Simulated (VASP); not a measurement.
```
CELL_PARAMETERS angstrom
      0.00000     2.47843     2.52998
      2.52890     0.00000     2.52998
      2.52890     2.47843     0.00000
ATOMIC_POSITIONS crystal
  Gd 0.00000 0.00000 0.00000
  N  0.48854 0.51146 0.51146
```

The base run (VASP): PBE GGA, plane waves, VASP's PBE PAW potentials (set 64). Settings: 520 eV cut-off, 8×8×8 Γ-centred mesh, Gaussian smearing of 0.050 eV, potentials Gd_3 N.

The 4f electrons are frozen in the core of the lanthanide potential, so 4f levels, which can set the real gap, and their magnetism are missing.

One setting is varied; ΔE counts from the base run. The base run took about 20 core-seconds. The timings are rough (shared machines, no repeats); factors under 2 mean little.

Pressures at a finite cut-off, here 520 eV, hold a Pulay part, which wasn't tested here.

```json
[
 {"setting": "PREC = Normal", "cost over the base run": "about 1/2", "electronic steps": "13", "ΔE (meV/atom)": "0.0", "pressure (GPa)": "-3.66"},
 {"setting": "PREC = Low", "cost over the base run": "within a factor of 2", "electronic steps": "13", "ΔE (meV/atom)": "-0.1", "pressure (GPa)": "-3.66"},
 {"setting": "LASPH = .FALSE.", "cost over the base run": "within a factor of 2", "electronic steps": "13", "ΔE (meV/atom)": "0.1", "pressure (GPa)": "-3.66"},
 {"setting": "PREC = Single", "cost over the base run": "within a factor of 2", "electronic steps": "13", "ΔE (meV/atom)": "-0.1", "pressure (GPa)": "-3.67"},
 {"setting": "base run", "cost over the base run": "reference", "electronic steps": "13", "ΔE (meV/atom)": "0.0", "pressure (GPa)": "-3.67"},
 {"setting": "ADDGRID = .TRUE.", "cost over the base run": "within a factor of 2", "electronic steps": "13", "ΔE (meV/atom)": "0.0", "pressure (GPa)": "-3.67"},
 {"setting": "LREAL = Auto", "cost over the base run": "about 2 times", "electronic steps": "13", "ΔE (meV/atom)": "-0.2", "pressure (GPa)": "-3.67"}
]
```

Left out are runs that failed, have no time on record or changed the cell.

The compound is GdN in the rock salt structure. The cell was not relaxed at this level, it is distorted from the ideal structure.
